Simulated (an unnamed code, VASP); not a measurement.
# Ag2Os (Ag-Os-Ag stack, (111) layers): VASP beside the unnamed code

Wanted: the spread between two codes on one cell, functional and k mesh. The cell is taken from a series of runs on this material, whose earlier steps may have relaxed, scaled, displaced or heated it; both programs get it as it stands.

Calculated with the unnamed code; plane waves, with VASP 6.6.1 beside it; PBE.

### Step 1. The structure

The cell holds 3 atoms: 2 Ag and 1 Os. Its edges and angles: a = 2.743 Å, b = 2.743 Å, c = 32.649 Å, α = 90.0°, β = 90.0°, γ = 120.0°. It derives from Ag2Os. Vacuum lies along c.

Structure file:

```cif
data_structure
_symmetry_space_group_name_H-M 'P 1'
_symmetry_Int_Tables_number 1
_cell_length_a 2.7426
_cell_length_b 2.7426
_cell_length_c 32.6491
_cell_angle_alpha 90.000
_cell_angle_beta 90.000
_cell_angle_gamma 120.000
_cell_volume 212.69
loop_
_atom_site_label
_atom_site_type_symbol
_atom_site_fract_x
_atom_site_fract_y
_atom_site_fract_z
_atom_site_occupancy
Ag1 Ag 0.00000 0.00000 0.16094 1
Ag2 Ag 0.66667 0.33333 0.31149 1
Os3 Os 0.33333 0.66667 0.23622 1
```

### Step 2. The unnamed code: zone-centre phonons, PBE

The unnamed code runs on its PAW soft_1 files.

Second derivatives magnify differences that forces hide, and they need a tight electronic threshold.

input.yaml reads:

```yaml
crystal:
  lattice:
    - [2.7426400609, 0.0, 0.0]
    - [-1.3713200305, 2.3751959662, 0.0]
    - [0.0, 0.0, 32.6490652006]
  atoms:
    - { symbol: Ag, position: [0.0, 0.0, 0.1609410931] }
    - { symbol: Os, position: [0.3333333333, 0.6666666667, 0.2362170234] }
    - { symbol: Ag, position: [0.6666666667, 0.3333333333, 0.3114929537] }
  periodic: [true, true, false]
kpoints:
  mp_grid: { grid: [6, 6, 1] }
hamiltonian:
  xc: pbe
  pseudopotentials: { kind: paw, paw: { folder: soft_1 } }
scf:
  occupations: { method: methfessel_paxton, width: 0.2 }
output:
  eigenvalues: true
phonons:
  method: dfpt
  qmesh: [2, 2, 1]
  temperatures: { t_max: 1000, t_step: 50 }
  qpath:
    path:
      - [0.0, 0.0, 0.0]
      - [0.5, 0.0, 0.0]
      - [0.33333333, 0.33333333, 0.0]
      - [0.0, 0.0, 0.0]
    npoints: 10
```

Launch:

```bash
dft run input.yaml --threads 4 --pin off --max-ram 12288MiB --backend cpu --events-out ev --progress --plain --runs-dir out
```

Numbers of over 12 decimals in the logs are rounded to 6 here.

Output:

```text
Warning: crystal.symmetry: narrowed to the stabiliser of the run's FFT grids — unitary ops 12 → 6. A phonons.method: dfpt run fills in the rows of the dynamical matrix that it does not solve by its symmetry operations, which is exact only for operations that map its FFT grids onto themselves: filled in by any other, the frequencies could depend on the order in which like atoms are typed, or, by more than the grids' own error, on where the crystal sits among the grids' points. Excluded: 6 operations. The run can therefore solve more perturbations, solve them on more k-points, or both, and cost more. [rest of the remark cut]
Engine: dft, aarch64-unknown-linux-gnu
Pseudopotentials: kind: paw
Pseudopotential: Ag, paw, valence charge 19, recommended cutoff 420 eV (normal), soft_1/Ag.paw
Pseudopotential: Os, paw, valence charge 16, recommended cutoff 420 eV (normal), soft_1/Os.paw
Functional definition: PBE
  parameter kappa = 0.804
  parameter beta = 0.066725
  exchange = pbe_x(kappa = kappa, mu = beta*pi^2/3)
  correlation = pbe_c(beta = beta)
Crystal: 3 atoms, lattice volume = 212.686 Å³
Basis set: ecut = 420 eV, 4159 PW (Γ), exchange–correlation on 40×40×450 points (8 copies of the dense FFT grid, shifted against one another)
Bands: 33, of which v1, the nominal top of the filled ones, is band 27 counted from 1 (26 counted from 0)
Symmetry: 12 space group operations
k-points: 7 of 36 (irreducible under 6 space group operations, time reversal used)
Non-local potential: Ag, projectors of the file, l = 0: 3, l = 1: 2, l = 2: 2, l = 3: 1
Non-local potential: Os, projectors of the file, l = 0: 3, l = 1: 2, l = 2: 2, l = 3: 1
PAW form: soft (Blöchl's): semilocal exchange-correlation on the pseudo side does not see the compensation charge
PAW one-centre angular grid: Ag, 590 points (default); XC on 64 Gauss nodes
PAW one-centre angular grid: Os, 590 points (default); XC on 64 Gauss nodes
Initial density: superposition of atomic densities (neutral atoms: chi_scale 0, normalization atom)
Initial wavefunctions: pseudopotential atomic-orbital guess
Functional: x = pbe(κ = 0.804, μ = 0.219515), c = pbe(β = 0.066725)
SCF iter   1: F=—  HF=-26566.435676 eV  |F-HF|=—  |Δ(HF+E_count)|=         —  Δρ=4.40e-2  dr2=1.74e1  ethr=3.10e-3  ⟨swp⟩=14.3  Hψ=1757  notcnv=0
preconditioner: auto → LDOS  [metal: Δε(μ)=0.064 eV  Ē_g=7.554 eV  σ=0.200 eV  W_gap=0.26  n_scr=22 (ndim 8)  ℏωp=13.9 eV  f_vac=0.730  D(μ)=4.83/eV (n_scr^D=20)  β→1.0]
SCF iter   2: F=—  HF=-26565.311904 eV  |F-HF|=—  |Δ(HF+E_count)|=    1.12e0  S|Δr|=    0.00e0  Δρ=2.89e-2  dr2=4.15e0  ethr=3.10e-3  ⟨swp⟩=3.9  Hψ=635  notcnv=0  defer=4
SCF iter   3: F=—  HF=-26565.027989 eV  |F-HF|=—  |Δ(HF+E_count)|=   2.84e-1  S|Δr|=    0.00e0  Δρ=1.43e-2  dr2=1.24e0  ethr=3.10e-3  ⟨swp⟩=2.9  Hψ=520  notcnv=0  defer=7
SCF iter   4: F=—  HF=-26564.914181 eV  |F-HF|=—  |Δ(HF+E_count)|=   1.14e-1  S|Δr|=    0.00e0  Δρ=6.66e-3  dr2=1.39e-1  ethr=2.31e-3  ⟨swp⟩=2.6  Hψ=421  notcnv=0  defer=7
SCF iter   5: F=—  HF=-26564.880964 eV  |F-HF|=—  |Δ(HF+E_count)|=   3.32e-2  S|Δr|=    0.00e0  Δρ=2.36e-3  dr2=1.71e-2  ethr=2.57e-4  ⟨swp⟩=3.9  Hψ=613  notcnv=0  defer=8
SCF iter   6: F=—  HF=-26564.880361 eV  |F-HF|=—  |Δ(HF+E_count)|=   6.03e-4  S|Δr|=    0.00e0  Δρ=5.32e-4  dr2=8.65e-4  ethr=3.16e-5  ⟨swp⟩=2.6  Hψ=409  notcnv=0  defer=8
SCF iter   7: F=—  HF=-26564.880293 eV  |F-HF|=—  |Δ(HF+E_count)|=   6.78e-5  S|Δr|=    0.00e0  Δρ=2.13e-4  dr2=2.22e-4  ethr=1.60e-6  ⟨swp⟩=4.1  Hψ=544  notcnv=0  defer=8
SCF iter   8: F=—  HF=-26564.880356 eV  |F-HF|=—  |Δ(HF+E_count)|=   6.34e-5  S|Δr|=    0.00e0  Δρ=9.36e-5  dr2=3.60e-5  ethr=4.11e-7  ⟨swp⟩=3.0  Hψ=443  notcnv=0  defer=8
SCF iter   9: F=—  HF=-26564.880339 eV  |F-HF|=—  |Δ(HF+E_count)|=   1.74e-5  S|Δr|=    0.00e0  Δρ=1.59e-5  dr2=1.17e-6  ethr=6.66e-8  ⟨swp⟩=3.3  Hψ=443  notcnv=0  defer=8
SCF iter  10: F=—  HF=-26564.880325 eV  |F-HF|=—  |Δ(HF+E_count)|=   1.38e-5  S|Δr|=    0.00e0  Δρ=2.76e-6  dr2=9.33e-9  ethr=2.16e-9  ⟨swp⟩=3.4  Hψ=505  notcnv=0  defer=8
SCF iter  11: F=—  HF=-26564.880325 eV  |F-HF|=—  |Δ(HF+E_count)|=   1.13e-7  S|Δr|=    0.00e0  Δρ=9.10e-7  dr2=3.18e-9  ethr=1.73e-11  ⟨swp⟩=4.1  Hψ=619  notcnv=0  defer=8
SCF iter  12: F=—  HF=-26564.880325 eV  |F-HF|=—  |Δ(HF+E_count)|=   6.70e-9  S|Δr|=    0.00e0  Δρ=1.81e-7  dr2=8.67e-11  ethr=5.89e-12  ⟨swp⟩=3.1  Hψ=376  notcnv=0  defer=8
SCF iter  13: F=-26564.880325 eV  HF=-26564.880325 eV  |F-HF|=5.60e-10  |Δ(HF+E_count)|=   1.23e-9  S|Δr|=    0.00e0  Δρ=5.47e-8  dr2=7.41e-12  ethr=1.00e-12  ⟨swp⟩=23.1  Hψ=2081  notcnv=0
SCF 1 converged in 13 iterations: F = -26564.880325 eV  dr2 = 7.41e-12
  greatest PAW one-centre occupation: 1.001 electrons in one spin orbital (limit 2), on the Ag atom at site 2 (counted from 0), in its partial waves of l = 0
phonons: the bands overlap, so this run is a metal and interpolates without the dipole-dipole term. If the crystal is really an insulator or semiconductor, its LO-TO splitting is missing
NSCF: frozen V_eff on 7 k-points
WARN: eigensolver did not converge (k=2): 1 band(s) unlocked after 2 eigensolves, warm-restarted (20 sweeps on the last) at ethr=2.36e-12 eV (storage-precision floor; scheduled 1.00e-12 eV) (lowest unlocked band 32, counted from 0; max residual 3.28e-5 eV among the unlocked bands, 3.28e-5 eV over every band; other slots of this pass that fall short are told together in one closing line; warning suppressed until the next SCF loop or pass starts)
NSCF: frozen V_eff on 13 k-points
DFPT response loops at q = (0, 0, 0) (fractional): preconditioner auto → none (partly filled bands, converged f_vac=0.732); β = 0.50; Broyden in place of MSR1
NSCF: frozen V_eff on 26 k-points
DFPT response loops at q = (0, -0.5, 0) (fractional): mixed as the last ones told, above
SCF converged after 13 iterations
Stability not checked: this state was not tested for a lower state beside it, because cold or Methfessel-Paxton smearing, or corrected tetrahedra, fill the levels in a way that the test cannot read (fill_not_monotonic; see scf.lower_state_search)
Free energy (F): -26564.880325 eV
Harris-Foulkes:  -26564.880325 eV  (|F-HF|=5.60e-10)
Internal energy: -26564.892986 eV  (E = F + TS)
E sigma→0 (E₀):  -26564.883490 eV
Entropy (-TS):   0.012660 eV (4.220 meV/atom)
Fermi energy:    -4.958710 eV
--- Per-component energies (eV) ---
  E_band       = -1843.638916
  E_kinetic    = 1424.289626
  E_local      = -237959.570808  (includes V_loc(G=0)·N_el)
  E_nonlocal   = 260.513320
  E_hartree    = 118163.700834
  E_xc         = -549.756707
  E_vxc        = -645.839353  (∫ρ·V_xc dr)
  E_paw        = -16958.100890  (= ΣΔE_a)
  E_vpaw       = -1250.434031  (= ΣTr[D̂ρ^β])
  E_aug_tail   = 0.001220  (compensation charges beyond the density's cutoff)
  E_ewald      = 109054.030421
  E_smearing   = 0.012660  (= −TS)
  E_closure    = -0.000000  (closes the sum)
  Σ components = -26564.880325   (vs F -26564.880325, Δ=0.00e0)
--- Band table (eV; the first three rows and the last of 7) ---
  k-point 0: bands = [... 23 lower, -7.8802, -7.8802, -6.4543, -6.4543, -5.9314, -4.6725, -3.8190, -3.8190, ... 2 higher]
  k-point 1: bands = [... 23 lower, -8.0657, -7.9951, -6.9868, -5.5905, -5.3049, -4.8592, -4.0277, -2.2839, ... 2 higher]
  k-point 2: bands = [... 23 lower, -7.6689, -7.5532, -5.6347, -5.1408, -4.4253, -3.3542, -2.9671, 0.3164, ... 2 higher]
  k-point 6: bands = [... 23 lower, -6.7420, -6.4801, -6.4801, -4.8241, 0.7325, 0.9108, 1.1590, 1.1590, ... 2 higher]
--- Phonons (Γ-DFPT): 6 representative perturbations + reference (Σ response iterations 25) ---
  ASR residual: 6.371e-5 → 0.000e0 eV/Å²; symmetrization residual: 1.531e-5 eV/Å²
  The last average, over the group as it would stand without the narrowing to the FFT grids, took up to 1.083e-5 eV/Å² of the zone centre's force constants
  ASR residual per site (eV/Å²): 5.56e-5 6.37e-5 5.07e-5
  Γ frequencies (cm⁻¹): 0.00 0.00 0.00 44.00 44.00 62.53 62.53 102.51 126.51
--- Phonons (arbitrary-q DFPT): 2 irreducible q on the 2×2×1 mesh ---
  q = [0.0000, 0.0000, 0.0000] (star 1, of the zone-centre solve; hermiticity 5.15e-6, symmetrization 4.19e-11, taken by the last average 1.82e-6): -0.00 0.00 0.00 44.00 44.00 62.53 62.53 102.51 126.51
  q = [0.0000, -0.5000, 0.0000] (star 3, 9 solved perturbations on 13 of 36 k-point pairs; hermiticity 3.23e-6, symmetrization 1.02e-6, taken by the last average 5.98e-7): -16.80 80.67 82.71 117.91 122.34 124.65 135.23 218.31 219.39
  sum rule: each row above includes the acoustic sum rule's correction from the zone centre's row sums; it moved no ω² by more than (0.37 cm⁻¹)²
  mesh force constants: q→R imaginary residual 1.21e-17; ASR residual 6.371e-5 → 0.000e0 eV/Å²; symmetrization residual 1.243e-14 eV/Å²
  interpolated dispersion: 31 rows × 9 modes
  density of states and harmonic sums: on the 26×26×1 q-mesh, interpolated from the force constants of a 2×2×1 supercell (no non-analytic term)
  largest difference from the sums on the solved wave vectors: F 3.42e-1 eV, S 4.64e-4 and C_V 1.22e-4 eV/K
  zero-point energy: 0.062273 eV/cell   skipped modes (ω ≤ 0): 10, of them read as no rigid motion or as one in doubt: 7 (8.432e-2 modes/cell left out, lowest -16.80 cm⁻¹)   left out of the sums: 9.86e-3 of the cell's modes: C_V's classical limit lies that fraction below 3 k_B per atom; for a crystal, a wire or a layer, F and S can be off by more, and a phonons.interpolated_qmesh denser along its periods is the remedy for the sampling
```

The job ended after 49 s (4 threads of Arm Neoverse V1, shared host; peak memory 0.88 GiB).

The column dr2 measures how far the density is from self-consistency, as an energy; F and HF (Harris–Foulkes) agree once it is small.

[end of part 1 of 2]

[Lines on the potential files, build, host, timing and source positions are cut from VASP's logs without a mark.]

[Logs are printed without paths, hosts, clocks, repeated set-up lines and the standing remarks that a program may print on its own settings, such as how far it seeks lower states.]

[Hosts, paths, dates, database ids (printed as entryN), source tags and the programs' standing remarks are cut or masked in the printed files.]

[VASP runs that did not converge can be left out without a line of their own.]
